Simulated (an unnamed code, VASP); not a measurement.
# Ti35Mn: VASP beside the unnamed code

Aim: how closely do two programs agree when they are given the same cell, functional and k mesh? The structure shown is the end of the VASP relaxation below.

Main program and level: unnamed code; plane waves, with VASP 6.6.1 beside it; single point at PBEsol.

In doubt: too few empty bands were carried, so the values of those runs are not to be relied on.

## (1) The starting structure

The cell holds 36 atoms: 1 Mn and 35 Ti. Its edges and angles: a = 8.664 Å, b = 8.664 Å, c = 9.159 Å, α = 90.0°, β = 90.0°, γ = 120.0°. It derives from Ti. Nearest the centre at fractional (0.000, 0.000, 0.000): Mn1 at 0.00 Å, Ti35 at 2.80 Å, Ti36 at 2.80 Å, Ti19 at 2.80 Å, Ti24 at 2.80 Å, Ti20 at 2.80 Å, Ti23 at 2.80 Å, Ti17 at 2.86 Å.

## (2) VASP: relaxation, PBEsol

This run makes the geometry at which the two programs are then compared.

Lines of VASP's logs that name or quote its potential files are left out.

The input, INCAR:

```
SYSTEM = Ti35Mn
PREC = Normal
ENCUT = 300
EDIFF = 1E-05
NELM = 120
ISMEAR = 1
SIGMA = 0.2
LREAL = Auto
ALGO = Fast
GGA = PS
NBANDS = 104
ISPIN = 2
MAGMOM = 0.6 0 0 0 0 0 0 0 0 0 0 0 0 0 0 0 0 0 0 0 0 0 0.6 0 0 0 0 0 0 0 0 0 0 0 0.6 0.6
LASPH = .TRUE.
LMAXMIX = 4
LORBIT = 11
LWAVE = .FALSE.
LCHARG = .TRUE.
KPAR = 4
NCORE = 2
IBRION = 2
NSW = 50
ISIF = 2
EDIFFG = -0.03
POTIM = 0.4
MAXMIX = 40
ISYM = 2
```

The input, POSCAR:

```
Ti35Mn
1.0
    8.6637890979      0.0000000000      0.0000000000
   -4.3318945491      7.5030614520      0.0000000000
    0.0000000000      0.0000000000      9.1594245262
Mn Ti
1 35
Direct
    0.0000000000      0.0000000000      0.0000000000
    0.0000000000      0.0000000000      0.5000000000
    0.0000000000      0.3333333300      0.0000000000
    0.0000000000      0.3333333300      0.5000000000
    0.0000000000      0.6666666700      0.0000000000
    0.0000000000      0.6666666700      0.5000000000
    0.3333333300      0.0000000000      0.0000000000
    0.3333333300      0.0000000000      0.5000000000
    0.3333333300      0.3333333300      0.0000000000
    0.3333333300      0.3333333300      0.5000000000
    0.3333333300      0.6666666700      0.0000000000
    0.3333333300      0.6666666700      0.5000000000
    0.6666666700      0.0000000000      0.0000000000
    0.6666666700      0.0000000000      0.5000000000
    0.6666666700      0.3333333300      0.0000000000
    0.6666666700      0.3333333300      0.5000000000
    0.6666666700      0.6666666700      0.0000000000
    0.6666666700      0.6666666700      0.5000000000
    0.1111111100      0.2222222200      0.2500000000
    0.1111111100      0.2222222200      0.7500000000
    0.1111111100      0.5555555600      0.2500000000
    0.1111111100      0.5555555600      0.7500000000
    0.1111111100      0.8888888900      0.2500000000
    0.1111111100      0.8888888900      0.7500000000
    0.4444444400      0.2222222200      0.2500000000
    0.4444444400      0.2222222200      0.7500000000
    0.4444444400      0.5555555600      0.2500000000
    0.4444444400      0.5555555600      0.7500000000
    0.4444444400      0.8888888900      0.2500000000
    0.4444444400      0.8888888900      0.7500000000
    0.7777777800      0.2222222200      0.2500000000
    0.7777777800      0.2222222200      0.7500000000
    0.7777777800      0.5555555600      0.2500000000
    0.7777777800      0.5555555600      0.7500000000
    0.7777777800      0.8888888900      0.2500000000
    0.7777777800      0.8888888900      0.7500000000
```

The input, KPOINTS:

```
Automatic mesh
0
Gamma
5 5 4
0 0 0
```

The projector-augmented-wave data sets are Mn and Ti (PBE family, release 64).

On the command line:

```sh
mpirun -np 8 vasp_std
```

Numbers of over 12 decimals in the logs are rounded to 6 here.

Log:

```text
[banner, memory and clock lines left out]
running    8 mpi-ranks, on    1 nodes
[...]
|                                                                             |
|               ----> ADVICE to this user running VASP <----                  |
|                                                                             |
|     You enforced a specific xc type in the INCAR file but a different       |
|     [... a line on the potential file left out ...]
|     I HOPE YOU KNOW WHAT YOU ARE DOING!                                     |
|                                                                             |

 LDA part: xc-table for (Slater+PW92), standard interpolation
 POSCAR, INCAR and KPOINTS ok, starting setup
[...]
entering main loop
       N       E                     dE             d eps       ncg     rms          rms(c)
DAV:   1     0.436490735604E+03    0.43649E+03   -0.32534E+04 21216   0.798E+02
DAV:   2    -0.239758230253E+03   -0.67625E+03   -0.64608E+03 21216   0.224E+02
DAV:   3    -0.332486439528E+03   -0.92728E+02   -0.85197E+02 33816   0.751E+01
DAV:   4    -0.339817263824E+03   -0.73308E+01   -0.70294E+01 33336   0.236E+01
[...]
RMM:  32    -0.299055246474E+03   -0.87197E-05   -0.14053E-04 27796   0.245E-02    0.105E-01
RMM:  33    -0.299055262621E+03   -0.16147E-04   -0.14392E-04 27715   0.294E-02    0.578E-02
RMM:  34    -0.299055263069E+03   -0.44772E-06   -0.29941E-05 18838   0.159E-02
   1 F= -.29905526E+03 E0= -.29908190E+03  d E =-.299055E+03  mag=     3.6308
[... from here on, the cycles between the ionic steps are left out ...]
   2 F= -.29908221E+03 E0= -.29910895E+03  d E =-.269480E-01  mag=     3.6375
   3 F= -.29911489E+03 E0= -.29914032E+03  d E =-.596256E-01  mag=     3.6549
   4 F= -.29911487E+03 E0= -.29914036E+03  d E =-.596056E-01  mag=     3.6531
   5 F= -.29911790E+03 E0= -.29914330E+03  d E =-.303316E-02  mag=     3.6411
   6 F= -.29911912E+03 E0= -.29914442E+03  d E =-.424711E-02  mag=     3.6309
[...]
reached required accuracy - stopping structural energy minimisation
```

Parts of OUTCAR (step 2):

```text
  Total       -3.4026141     -3.4031718     -4.6703797     -0.0001279     -0.0000310      0.0000619
  in kB       -9.1560619     -9.1575624    -12.5674802     -0.0003441     -0.0000836      0.0001666
  external PRESSURE =     -10.2937015 kB  Pullay stress =       0.0000000 kB

 POSITION                                       TOTAL-FORCE (eV/Angst)
 -----------------------------------------------------------------------------------
      0.00001      0.00000      9.15942         0.000035      0.000073      0.000177
     -4.33188      7.50305      4.57971        -0.000032     -0.000005     -0.000390
      7.20833      2.46432      9.15942        -0.014231     -0.012808      0.000470
     -1.43364      2.50004      4.57971         0.006070      0.019401     -0.000456
      5.73833      5.01046      0.00000        -0.018391     -0.006066      0.000391
     -2.88360      5.01148      4.57971         0.019697     -0.004557     -0.000369
      2.86186      0.02830      9.15942        -0.003832      0.018813      0.000409
     -1.44998      7.49459      4.57972         0.013628     -0.014889     -0.000386
      1.45545      2.46430      9.15942         0.014337     -0.012810      0.000496
      1.43363      2.50005      4.57972        -0.006080      0.019190     -0.000474
     -0.00003      5.00202      0.00000         0.000093      0.000146      0.000432
     -0.00003      5.00203      4.57971        -0.000021      0.000039     -0.000410
      5.80193      0.02832      9.15942         0.003798      0.018667      0.000504
      1.44997      7.49461      4.57972        -0.013636     -0.014946     -0.000477
[...]
-----------------------------------------------------------------------------------
    total drift:                                0.000024      0.000070     -0.000086

  FREE ENERGIE OF THE ION-ELECTRON SYSTEM (eV)
  ---------------------------------------------------
  free  energy   TOTEN  =      -299.1191157587 eV

  energy  without entropy=     -299.1950303040  energy(sigma->0) =     -299.14442061

 reached required accuracy - stopping structural energy minimisation

 magnetization (x)
# of ion       s       p       d       tot
------------------------------------------
    1        0.026   0.027   2.821   2.874
    2        0.001   0.011   0.073   0.086
    3       -0.003  -0.003   0.020   0.014
    4        0.001   0.005   0.040   0.045
    5       -0.003  -0.003   0.020   0.014
    6        0.001   0.005   0.039   0.045
    7       -0.003  -0.003   0.021   0.015
    8        0.001   0.005   0.040   0.045
    9       -0.003  -0.003   0.021   0.014
   10        0.001   0.005   0.040   0.045
   11        0.001   0.006  -0.000   0.007
   12       -0.000   0.004  -0.002   0.001
   13       -0.003  -0.003   0.021   0.015
[...]
--------------------------------------------------
tot          0.003   0.104   3.334   3.441

[... 1 further part left out ...]
```

The magnetic state follows from one typed start and may not be the lowest. The data sets Mn and Ti keep the semicore shell frozen, which is cheaper and a little less accurate.

(Part 1 of 2 ends here.)

[Lines on the potential files, build, host, timing and source positions are cut from VASP's logs without a mark.]

[Logs are printed without paths, hosts, clocks, repeated set-up lines and the standing remarks that a program may print on its own settings, such as how far it seeks lower states.]

[Hosts, paths, dates, database ids (printed as entryN), source tags and the programs' standing remarks are cut or masked in the printed files.]

[The remark on too few empty bands rests on warnings of the unnamed-code runs; the VASP runs of these pairs gave none.]
